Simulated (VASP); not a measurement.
# BCNHCl: screened Coulomb integrals of an active space by constrained RPA

BCNHCl, molecule in box, 5 atoms in the cell. PBE, constrained RPA for the effective Coulomb interaction; PAW potentials N_GW, C_GW, B_GW, Cl_GW, H_GW (PBE set).

Room added around the molecule (Å): 8; Target states: HOMO-1 to LUMO+1; Empty bands asked for: 364; Cutoff of the response function (eV): 80.

## Input

INCAR.step1:
```
ALGO = Normal
EDIFF = 1E-7
ENCUT = 420
GGA = PE
ISMEAR = -1
LASPH = True
LCHARG = False
LWAVE = True
NELM = 150
PREC = Accurate
SIGMA = 0.02
```

INCAR.step2, as INCAR.step1 but for:
```
- NELM = 150
+ LOPTICS = True
+ NBANDS = 374
+ NELM = 40
+ NELMIN = 12
```

INCAR.step3:
```
  ALGO = CRPA
  ENCUT = 420
  ENCUTGW = 80
  GGA = PE
  ISMEAR = -1
  LASPH = True
  LCHARG = False
  LOCALIZED_BASIS = BLOCH
  LWAVE = False
  NBANDS = 376
  NCRPA_BANDS = 9 10 11 12
  NTARGET_STATES = 9 10 11 12
  PREC = Accurate
  PRECFOCK = Fast
  SIGMA = 0.02
```

KPOINTS:
```
k-points
0
Gamma
  1 1 1
```

POSCAR:
```
BHCNCl
1.0
   10.6500000000      0.0000000000      0.0000000000
    0.0000000000     10.9400000000      0.0000000000
    0.0000000000      0.0000000000     10.3900000000
N C B Cl H
1 1 1 1 1
Direct
    0.6243051700      0.3654204700      0.6152261800
    0.5736197100      0.4367367500      0.5522810400
    0.5088309800      0.5336837300      0.4697497600
    0.3756948300      0.4948811700      0.3847738200
    0.5493004700      0.6345795300      0.4638883600
```

Commands (each step's output is kept before the next begins):
```
cat potpaw_PBE.64/N_GW/POTCAR potpaw_PBE.64/C_GW/POTCAR potpaw_PBE.64/B_GW/POTCAR potpaw_PBE.64/Cl_GW/POTCAR potpaw_PBE.64/H_GW/POTCAR > POTCAR
cp INCAR.step1 INCAR
mpirun -np 4 vasp_std > vasp.out
cp INCAR.step2 INCAR
mpirun -np 4 vasp_std > vasp.out
cp INCAR.step3 INCAR
mpirun -np 4 vasp_std > vasp.out
```

## Result

- Screened Coulomb integral, mean over all pairs of target states (eV): 6.87
- Bare Coulomb integral, mean over all pairs (eV): 8.28
- Screened exchange between different states, mean (eV): 0.27
- Bare exchange between different states, mean (eV): 0.55

Target levels:

| Band | Energy (eV) | Occupation |
|---|---|---|
| 9 | -8.48 | 1.00 |
| 10 | -7.85 | 1.00 |
| 11 | -3.76 | 0.00 |
| 12 | -0.99 | 0.00 |

Screened density-density integrals (eV):

| Band | 9 | 10 | 11 | 12 |
|---|---|---|---|---|
| 9 | 9.07 | 6.01 | 6.68 | 7.56 |
| 10 | 6.01 | 8.17 | 6.54 | 5.95 |
| 11 | 6.68 | 6.54 | 7.48 | 6.37 |
| 12 | 7.56 | 5.95 | 6.37 | 6.94 |

Screened exchange integrals (eV):

| Band | 9 | 10 | 11 | 12 |
|---|---|---|---|---|
| 9 | 9.07 | 0.22 | 0.12 | 0.87 |
| 10 | 0.22 | 8.17 | 0.14 | 0.14 |
| 11 | 0.12 | 0.14 | 7.48 | 0.15 |
| 12 | 0.87 | 0.14 | 0.15 | 6.94 |

Bare density-density integrals (eV):

| Band | 9 | 10 | 11 | 12 |
|---|---|---|---|---|
| 9 | 12.50 | 6.40 | 7.95 | 9.75 |
| 10 | 6.40 | 10.57 | 7.52 | 6.54 |
| 11 | 7.95 | 7.52 | 9.34 | 7.59 |
| 12 | 9.75 | 6.54 | 7.59 | 8.57 |

VASP 6.6.1 took 111 s on 4 cores (AMD EPYC 9R45 (Zen 5)), a shared host.
